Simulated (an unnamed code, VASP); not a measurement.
**Te2Mo in two plane-wave programs**

Aim: how closely do two programs agree when they are given the same cell, functional and k mesh? The cell is taken from a series of runs on this material, whose earlier steps may have relaxed, scaled, displaced or heated it; both programs get it as it stands.

Program: the unnamed code. Level of theory: plane waves, with VASP 6.6.1 beside it; PBEsol. Results are calculated unless marked as measured.

### 1. Starting point

The cell holds 3 atoms: 1 Mo and 2 Te. Its edges and angles: a = 3.421 Å, b = 3.474 Å, c = 31.000 Å, α = 90.0°, β = 90.0°, γ = 119.5°. Vacuum lies along c.

### 2. The unnamed code: zone-centre phonons, PBEsol, pair 1

The unnamed code runs on its PAW soft_1 files.

Second derivatives magnify differences that forces hide, and they need a tight electronic threshold.

The input, input.yaml:

```yaml
crystal:
  lattice:
    - [3.4211565655, 0.0, 0.0]
    - [-1.7105782828, 3.0232739756, 0.0]
    - [0.0, 0.0, 31.0]
  atoms:
    - { symbol: Mo, position: [0.3344143741, 0.6688287483, 0.3225806452] }
    - { symbol: Te, position: [0.6661261463, 0.3322522926, 0.3811939711] }
    - { symbol: Te, position: [0.6661261463, 0.3322522926, 0.2639673192] }
  periodic: [true, true, false]
kpoints:
  mp_grid: { grid: [9, 9, 1] }
hamiltonian:
  xc: pbesol
  pseudopotentials: { kind: paw, paw: { folder: soft_1 }, xc_functional: pbe }
scf:
  occupations: { method: fixed }
output:
  eigenvalues: true
phonons:
  method: dfpt
```

The run is started by

```bash
dft run input.yaml --threads 4 --pin off --max-ram 16384MiB --backend cpu --events-out ev --progress --plain --runs-dir out
```

Numbers of over 12 decimals in the logs are rounded to 6 here.

The program printed:

```text
Warning: crystal.symmetry: narrowed to the stabiliser of the run's FFT grids — unitary ops 4 → 2. A phonons.method: dfpt run fills in the rows of the dynamical matrix that it does not solve by its symmetry operations, which is exact only for operations that map its FFT grids onto themselves: filled in by any other, the frequencies could depend on the order in which like atoms are typed, or, by more than the grids' own error, on where the crystal sits among the grids' points. Excluded: 2 operations. The run can therefore solve more perturbations, solve them on more k-points, or both, and cost more. [rest of the remark cut]
Engine: dft, aarch64-unknown-linux-gnu
Pseudopotentials: kind: paw
Pseudopotential: Mo, paw, valence charge 14, recommended cutoff 420 eV (normal), soft_1/Mo.paw
Pseudopotential: Te, paw, valence charge 16, recommended cutoff 420 eV (normal), soft_1/Te.paw
Functional definition: PBEsol
  exchange = pbesol_x
  correlation = pbesol_c
Crystal: 3 atoms, lattice volume = 320.636 Å³
Basis set: ecut = 420 eV, 6217 PW (Γ), exchange–correlation on 48×48×432 points (8 copies of the dense FFT grid, shifted against one another)
Bands: 28, of which v1, the nominal top of the filled ones, is band 23 counted from 1 (22 counted from 0)
Symmetry: 4 space group operations
k-points: 25 of 81 (irreducible under 2 space group operations, time reversal used)
Non-local potential: Mo, projectors of the file, l = 0: 3, l = 1: 2, l = 2: 2, l = 3: 1
Non-local potential: Te, projectors of the file, l = 0: 2, l = 1: 2, l = 2: 2, l = 3: 1
PAW form: soft (Blöchl's): semilocal exchange-correlation on the pseudo side does not see the compensation charge
PAW frozen core: Mo, regenerated for the run's functional, and the local potential with it (the file was generated under x = pbe(κ = 0.804, μ = 0.219515), c = pbe(β = 0.066725))
PAW frozen core: Te, regenerated for the run's functional, and the local potential with it (the file was generated under x = pbe(κ = 0.804, μ = 0.219515), c = pbe(β = 0.066725))
PAW one-centre angular grid: Mo, 590 points (default); XC on 64 Gauss nodes
PAW one-centre angular grid: Te, 590 points (default); XC on 64 Gauss nodes
Initial density: superposition of atomic densities (neutral atoms: chi_scale 0, normalization atom)
Initial wavefunctions: pseudopotential atomic-orbital guess
Functional: x = pbesol(κ = 0.804, μ = 0.123457), c = pbesol(β = 0.046)
SCF iter   1: F=—  HF=-18702.214795 eV  |F-HF|=—  |Δ(HF+E_count)|=         —  Δρ=2.37e-2  dr2=2.46e0  ethr=3.10e-3  ⟨swp⟩=7.3  Hψ=3500  notcnv=0  defer=68
preconditioner: auto → Resta (q_TF=auto, 1.974 Å⁻¹)  ε∞=2.2  [insulator: Δε(μ)=1.352 eV  Ē_g=7.872 eV  n_scr=18 (ndim 8)  ℏωp=8.8 eV  f_vac=0.743  ε∞_Penn≈2.2  vacuum switching on, ρ_ref=4.5e-3 e/Å³]
SCF iter   2: F=—  HF=-18701.666008 eV  |F-HF|=—  |Δ(HF+E_count)|=   5.49e-1  Δρ=1.16e-2  dr2=1.61e0  ethr=3.10e-3  ⟨swp⟩=4.0  Hψ=1612  notcnv=0  defer=68
SCF iter   3: F=—  HF=-18701.570265 eV  |F-HF|=—  |Δ(HF+E_count)|=   9.57e-2  Δρ=1.04e-2  dr2=8.18e-1  ethr=3.10e-3  ⟨swp⟩=3.7  Hψ=1044  notcnv=0  defer=71
SCF iter   4: F=—  HF=-18701.476439 eV  |F-HF|=—  |Δ(HF+E_count)|=   9.38e-2  Δρ=4.37e-3  dr2=1.02e-1  ethr=1.78e-3  ⟨swp⟩=2.0  Hψ=986  notcnv=0  defer=69
SCF iter   5: F=—  HF=-18701.474742 eV  |F-HF|=—  |Δ(HF+E_count)|=   1.70e-3  Δρ=1.66e-3  dr2=1.42e-2  ethr=2.21e-4  ⟨swp⟩=3.6  Hψ=1463  notcnv=0  defer=75
SCF iter   6: F=—  HF=-18701.473019 eV  |F-HF|=—  |Δ(HF+E_count)|=   1.72e-3  Δρ=7.88e-4  dr2=3.36e-3  ethr=3.08e-5  ⟨swp⟩=3.0  Hψ=1068  notcnv=0  defer=75
SCF iter   7: F=—  HF=-18701.472587 eV  |F-HF|=—  |Δ(HF+E_count)|=   4.32e-4  Δρ=3.42e-4  dr2=5.63e-4  ethr=7.31e-6  ⟨swp⟩=2.8  Hψ=971  notcnv=0  defer=75
SCF iter   8: F=—  HF=-18701.472480 eV  |F-HF|=—  |Δ(HF+E_count)|=   1.06e-4  Δρ=2.71e-5  dr2=2.84e-6  ethr=1.22e-6  ⟨swp⟩=3.1  Hψ=1152  notcnv=0  defer=75
SCF iter   9: F=—  HF=-18701.472566 eV  |F-HF|=—  |Δ(HF+E_count)|=   8.53e-5  Δρ=4.96e-6  dr2=7.23e-8  ethr=6.17e-9  ⟨swp⟩=4.5  Hψ=1810  notcnv=0  defer=71
SCF iter  10: F=—  HF=-18701.472566 eV  |F-HF|=—  |Δ(HF+E_count)|=   1.36e-8  Δρ=3.81e-6  dr2=5.86e-8  ethr=1.57e-10  ⟨swp⟩=3.8  Hψ=1675  notcnv=0  defer=71
SCF iter  11: F=—  HF=-18701.472566 eV  |F-HF|=—  |Δ(HF+E_count)|=   1.61e-8  Δρ=9.24e-7  dr2=3.24e-9  ethr=1.27e-10  ⟨swp⟩=2.9  Hψ=1390  notcnv=0  defer=71
SCF iter  12: F=—  HF=-18701.472566 eV  |F-HF|=—  |Δ(HF+E_count)|=  3.42e-10  Δρ=2.29e-7  dr2=2.53e-10  ethr=7.04e-12  ⟨swp⟩=3.6  Hψ=1597  notcnv=0  defer=71
SCF iter  13: F=—  HF=-18701.472566 eV  |F-HF|=—  |Δ(HF+E_count)|=  2.18e-11  Δρ=8.13e-8  dr2=1.14e-10  ethr=1.00e-12  ⟨swp⟩=29.1  Hψ=7631  notcnv=0
SCF iter  14: F=-18701.472566 eV  HF=-18701.472566 eV  |F-HF|=2.18e-11  |Δ(HF+E_count)|=  4.37e-11  Δρ=1.68e-8  dr2=1.09e-12  ethr=1.00e-12  ⟨swp⟩=9.2  Hψ=3736  notcnv=0
SCF 1 converged in 14 iterations: F = -18701.472566 eV  dr2 = 1.09e-12
  greatest PAW one-centre occupation: 0.998 electrons in one spin orbital (limit 2), on the Mo atom at site 0 (counted from 0), in its partial waves of l = 0
DFPT response loops at Γ: preconditioner auto → none (the input reference at scf.mixing.eps_inf says where Resta's filter doesn't serve); β = 0.50; Broyden in place of MSR1
SCF converged after 14 iterations
Free energy (F): -18701.472566 eV
Harris-Foulkes:  -18701.472566 eV  (|F-HF|=2.18e-11)
Internal energy: -18701.472566 eV  (E = F + TS)
E sigma→0 (E₀):  -18701.472566 eV
Fermi energy:    -4.883119 eV
--- Per-component energies (eV) ---
  E_band       = -1361.170203
  E_kinetic    = 770.378234
  E_local      = -113235.605986  (includes V_loc(G=0)·N_el)
  E_nonlocal   = 289.455784
  E_hartree    = 56097.629534
  E_xc         = -418.990732
  E_vxc        = -424.020201  (∫ρ·V_xc dr)
  E_paw        = -12343.620707  (= ΣΔE_a)
  E_vpaw       = -956.637220  (= ΣTr[D̂ρ^β])
  E_aug_tail   = 0.000223  (compensation charges beyond the density's cutoff)
  E_ewald      = 50138.322161
  E_core_change = 0.958922  (= ΣΔE_core)
  E_smearing   = -0.000000  (= −TS)
  E_closure    = 0.000000  (closes the sum)
  Σ components = -18701.472566   (vs F -18701.472566, Δ=0.00e0)
--- Band table (eV; the first three rows and the last of 25) ---
  k-point 0: bands = [... 19 lower, -6.3640, -5.7190, -5.5859, -5.5670, -1.5739 (-1.5739°), -1.4233 (-1.4233°), -1.3226 (-1.3226°), -1.1016, ... 1 higher]
  k-point 1: bands = [... 19 lower, -6.2115, -5.8038, -5.6729, -5.5701, -2.2981, -2.2218, -1.4808 (-1.4808°), -1.2998, ... 1 higher]
  k-point 2: bands = [... 19 lower, -6.2780, -6.0333, -5.7978, -5.7455, -3.3292, -2.6059, -2.2270, -1.0891, ... 1 higher]
  k-point 24: bands = [... 19 lower, -7.8406, -7.1490, -6.1243, -5.3067, -3.5764, -2.8517, -2.8033, -1.1800, ... 1 higher]
  ° read free of the cell's end (the report's vacuum.weakly_bound_levels)
--- Phonons (Γ-DFPT): 9 representative perturbations + reference, on 25 of 81 k-points (Σ response iterations 37) ---
  ASR residual: 7.098e-5 → 0.000e0 eV/Å²; symmetrization residual: 4.477e-5 eV/Å²
  The last average, over the group as it would stand without the narrowing to the FFT grids, took up to 1.731e-5 eV/Å² of the zone centre's force constants
  ASR residual per site (eV/Å²): 7.10e-5 4.35e-5 4.67e-5
  Γ frequencies (cm⁻¹): 0.00 0.00 0.00 118.22 118.68 173.42 238.22 240.17 296.27
  non-analytic LO–TO correction: not included (Born effective charges unavailable; polar crystals: no LO–TO splitting at Γ)
```

The job ended after 70 s (4 threads of Arm Neoverse V1, shared host; peak memory 1.2 GiB).

Reading the cycles: dr2 is the Hartree energy of the density residual (eV), the measure of convergence; HF is the Harris–Foulkes estimate of the energy, which meets the free energy F at convergence.

(Continued in part 2 of 3.)

[Lines on the potential files, build, host, timing and source positions are cut from VASP's logs without a mark.]

[Logs are printed without paths, hosts, clocks, repeated set-up lines and the standing remarks that a program may print on its own settings, such as how far it seeks lower states.]

[Hosts, paths, dates, database ids (printed as entryN), source tags and the programs' standing remarks are cut or masked in the printed files.]

[VASP runs that did not converge can be left out without a line of their own.]
